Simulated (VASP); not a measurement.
Set up this calculation in VASP 6.6.1, as the native input.

* Task: single point
* Functional: optB86b-vdW
* Potentials or basis: VASP PAW PBE potentials, release 64 (Ni, C)
* Cutoff: 520 eV
* k mesh: 12 × 12 × 1
* Occupations: fermi-dirac, width 0.05 eV
* Spin: collinear spin, ferromagnetic start
* Starting moments: [1.0, 1.0, 1.0, 1.0, 1.0, 0.0, 0.0] μB
* Further INCAR settings: ALGO = Normal; EDIFF = 1e-07; NBANDS = 42

The structure of Ni5C2 lies in POSCAR:

```
Ni5C2
1.0
    2.4920000000      0.0000000000      0.0000000000
   -1.2460000000      2.1581353062      0.0000000000
    0.0000000000      0.0000000000     23.3360000000
Ni C
5 2
Direct
    0.0000000000      0.0000000000      0.2785395955
    0.3333333333      0.6666666667      0.3657010627
    0.6666666667      0.3333333333      0.4528625300
    0.0000000000      0.0000000000      0.5400239973
    0.3333333333      0.6666666667      0.6271854645
    0.3333333333      0.6666666667      0.7214604045
    0.6666666667      0.3333333333      0.7214604045
```

The cell was built by a generator and needn't be a form met in nature.

One way to write it, as run:

INCAR

```
PREC = Accurate
ENCUT = 520
EDIFF = 1E-7
ISMEAR = -1
SIGMA = 0.05
LREAL = F
LASPH = T
NELM = 120
ALGO = Normal
ISIF = 2
LWAVE = F
LCHARG = T
ISPIN = 2
MAGMOM = 1 1 1 1 1 0 0
LORBIT = 11
LMAXMIX = 4
GGA = MK
LUSE_VDW = T
AGGAC = 0.0
PARAM1 = 0.1234
PARAM2 = 1.0
LELF = T
LVHAR = T
LVACPOTAV = T
NBANDS = 42
```

KPOINTS

```
regular mesh
0
Gamma
  12 12 1
```

Potentials or basis: VASP PAW PBE potentials, release 64 (Ni, C).

The run is started by

```bash
$ cat potpaw_PBE.64/Ni/POTCAR potpaw_PBE.64/C/POTCAR > POTCAR
$ mpirun -np 1 vasp_std > vasp.out
```

It gave:

```yaml
Largest_force: 0.319 eV/Å
Band_gap_on_the_k_mesh: none (metal or under the smearing width)
Net_moment: 3.14 μB per cell
Site_moments: Ni +0.66, +0.68, +0.65, +0.63, +0.55; C -0.02, +0.03 μB
Valence_electrons_inside_the_program's_atomic_spheres: Ni 9.18, 9.30, 9.31; C 2.63, 2.60
```

Caveat: the PAW data sets were made with another functional, which shifts forces and pressure a little.

Run time: 10 min on 1 thread of AMD EPYC 9R45 96-Core Processor (Zen 5) (shared host), peak memory 0.74 GiB.
